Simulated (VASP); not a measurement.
## WSeS: single point with PBEsol+D4

WSeS, a slab with vacuum:

```
CELL_PARAMETERS angstrom
3.19555 0.00000 0.00000
-1.59777 2.76743 0.00000
0.00000 0.00000 21.40000
ATOMIC_POSITIONS crystal
S 0.66667 0.33333 0.34918
W 0.33333 0.66667 0.42095
Se 0.66667 0.33333 0.50081
```

The cell was built by a generator and needn't be a form met in nature.

```json
{"Program": "VASP 6.6.1", "Task": "single point", "Functional": "PBEsol", "Dispersion": "D4", "Potentials or basis": "VASP PAW PBE potentials, release 64 (S, W_sv, Se)", "Cutoff": "520 eV", "k mesh": "12 × 12 × 1", "Occupations": "gaussian, width 0.04 eV", "Spin": "no spin polarisation", "Dipole correction": "yes", "Further INCAR settings": "ALGO = Fast; EDIFF = 1e-06; NBANDS = 20"}
```

- Largest force: 0.048 eV/Å
- Band gap on the k mesh: 1.81 eV, indirect (least direct gap 1.88 eV)
- Dispersion energy per atom: -0.185 eV

Forces in eV/Å, atoms in the order of the input:
```
S    0.000  0.000 -0.012
W    0.000  0.000 -0.036
Se   0.000  0.000  0.048
```

Levels at points of the mesh, in eV from the valence-band top:
| k point | band 11 | band 12 | band 13 | band 14 | band 15 | band 16 |
| --- | --- | --- | --- | --- | --- | --- |
| (0.00, 0.00, 0.00) | -1.20 | -1.20 | -0.18 | 3.07 | 3.07 | 3.35 |
| (0.50, 0.00, 0.00) | -2.20 | -0.95 | -0.90 | 2.85 | 3.10 | 3.94 |

It took 52 s on 1 thread of Intel(R) Xeon(R) Platinum 8559C (Emerald Rapids), on a shared host, peak memory 0.32 GiB.

Caveat: the PAW data sets were made with another functional, which shifts forces and pressure a little; spin-orbit coupling is left out, which moves the levels of the heavy elements. PBEsol gaps usually lie below the measured ones, often by a third to a half.
